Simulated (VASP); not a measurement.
Output of a VASP run:

OSZICAR:
```
       N       E                     dE             d eps       ncg     rms          rms(c)
DAV:   1     0.603596383755E+03    0.60360E+03   -0.27960E+04  1512   0.233E+03
DAV:   2     0.381182781885E+02   -0.56548E+03   -0.54324E+03  1658   0.551E+02
DAV:   3    -0.279736349554E+02   -0.66092E+02   -0.65522E+02  1691   0.197E+02
DAV:   4    -0.294884946071E+02   -0.15149E+01   -0.15119E+01  1705   0.322E+01
DAV:   5    -0.295023718608E+02   -0.13877E-01   -0.13874E-01  1726   0.304E+00    0.156E+01
DAV:   6    -0.270249628983E+02    0.24774E+01   -0.73936E+00  2473   0.459E+01    0.100E+01
DAV:   7    -0.270896222189E+02   -0.64659E-01   -0.19152E+00  1523   0.102E+01    0.587E+00
DAV:   8    -0.270821426063E+02    0.74796E-02   -0.60660E-01  2265   0.154E+01    0.163E+00
DAV:   9    -0.270328906734E+02    0.49252E-01   -0.19937E-01  2584   0.140E+01    0.214E-01
DAV:  10    -0.270367959924E+02   -0.39053E-02   -0.42477E-02  1710   0.181E+00    0.195E-01
DAV:  11    -0.270361599065E+02    0.63609E-03   -0.27528E-03  2337   0.117E+00    0.372E-02
DAV:  12    -0.270362131658E+02   -0.53259E-04   -0.58869E-04  1614   0.212E-01    0.211E-02
DAV:  13    -0.270362041747E+02    0.89911E-05   -0.49520E-05  1768   0.185E-01    0.682E-03
DAV:  14    -0.270362043824E+02   -0.20774E-06   -0.34794E-06  2135   0.375E-02    0.538E-03
DAV:  15    -0.270362039255E+02    0.45691E-06   -0.21841E-06  2106   0.533E-02    0.225E-03
DAV:  16    -0.270362039164E+02    0.91040E-08   -0.11455E-06  1726   0.766E-03    0.798E-04
DAV:  17    -0.270362039088E+02    0.75997E-08   -0.31740E-08  1364   0.423E-03
   1 F= -.27036204E+02 E0= -.27036204E+02  d E =-.270362E+02
```

OUTCAR:
```
------------------------ aborting loop because EDIFF is reached ----------------------------------------
  FORCE on cell =-STRESS in cart. coord.  units (eV):
  Direction    XX          YY          ZZ          XY          YZ          ZX
  --------------------------------------------------------------------------------------
  Total       -0.0253982     -0.0253982      0.0658957      0.0000000      0.0000000      0.0000000
  in kB       -0.6109994     -0.6109994      1.5852394      0.0000000      0.0000000      0.0000000
  external PRESSURE =       0.1210802 kB  Pullay stress =       0.0000000 kB
  volume of cell :       66.60
      direct lattice vectors                 reciprocal lattice vectors
     4.639684275  0.000000000  0.000000000     0.215531907  0.000000000  0.000000000
     0.000000000  4.639684275  0.000000000     0.000000000  0.215531907  0.000000000
     0.000000000  0.000000000  3.093828565     0.000000000  0.000000000  0.323224115
 POSITION                                       TOTAL-FORCE (eV/Angst)
 -----------------------------------------------------------------------------------
      0.00000      0.00000      0.00000         0.000000      0.000000      0.000000
      2.31984      2.31984      1.54691         0.000000      0.000000      0.000000
      1.40686      1.40686      0.00000        -0.000060     -0.000060      0.000000
      3.72670      0.91298      1.54691        -0.000060      0.000060     -0.000000
      0.91298      3.72670      1.54691         0.000060     -0.000060      0.000000
      3.23282      3.23282      0.00000         0.000060      0.000060     -0.000000
 -----------------------------------------------------------------------------------
    total drift:                               -0.000000      0.000000     -0.000000
  FREE ENERGIE OF THE ION-ELECTRON SYSTEM (eV)
  ---------------------------------------------------
  free  energy   TOTEN  =       -27.0362039088 eV

  energy  without entropy=      -27.0362039088  energy(sigma->0) =      -27.03620391

 reached required accuracy - stopping structural energy minimisation
```
(Selected blocks of OUTCAR.)

POSCAR:
```
ZnF2
1
    4.6396842749     0.0000000000     0.0000000000
   -0.0000000000     4.6396842749     0.0000000000
    0.0000000000     0.0000000000     3.0938285647
Zn F
2 4
Direct
  1.0000000000   1.0000000000   0.0000000000
  0.5000000000   0.5000000000   0.5000000000
  0.3032236721   0.3032236721   0.0000000000
  0.8032236721   0.1967763279   0.5000000000
  0.1967763279   0.8032236721   0.5000000000
  0.6967763279   0.6967763279   1.0000000000
```

Question: Write an INCAR and KPOINTS that could have produced this output.

Answer: Several could match; the one computed here: the input of the run itself, LDA (Ceperley-Alder, Perdew-Zunger), plane waves, VASP's LDA PAW potentials (set 64).

KPOINTS:
```
Automatic mesh
0
Gamma
5 5 7
0 0 0
```

### INCAR
```
ALGO  =  Normal
EDIFF  =  1E-8
EDIFFG  =  -0.001
ENCUT  =  520
IBRION  =  1
ISIF  =  2
ISMEAR  =  0
LASPH  =  .TRUE.
LCHARG  =  .FALSE.
LMAXMIX  =  4
LREAL  =  .FALSE.
LWAVE  =  .FALSE.
NELM  =  100
NSW  =  30
PREC  =  Accurate
SIGMA  =  0.05
SYSTEM  =  ZnF2
```

POTCAR, in this order: Zn F (LDA.64 set). Program: vasp_std.

The compound is ZnF2 in the rutile structure. It was relaxed first. The start is the result of an earlier pass.
